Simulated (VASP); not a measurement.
A 63-atom supercell of AlAs (zinc blende) holds Al vacancy in charge state -1. It is relaxed twice at fixed cell, once without spin polarisation (0 μB) and once with the total moment held at 2 μB. Smearing leaves defect levels partly filled in both runs, so the 0 μB state is a spin-averaged one and not a true singlet, which could lie lower. Method: PBE GGA, VASP's PBE PAW potentials (set 64) (plane waves; VASP 6.6.1). Run with PREC = Normal, LREAL = Auto, ISYM = 0, NELECT = 254.0, EDIFF = 1E-5, 400 eV cut-off, 1×1×1 Γ-centred mesh, Gaussian smearing of 0.050 eV, potentials Al As.

The cell is charged, with a uniform compensating background. The supercell is sampled at Γ alone, which is coarse: total energies, pressure and levels can be off, energies of defects by several tenths of an eV.

Which spin state lies lower, and by how much?

The state with 2 μB lies lower, by 0.11 eV.

The cell is a supercell with a defect, built from AlAs (zinc blende).
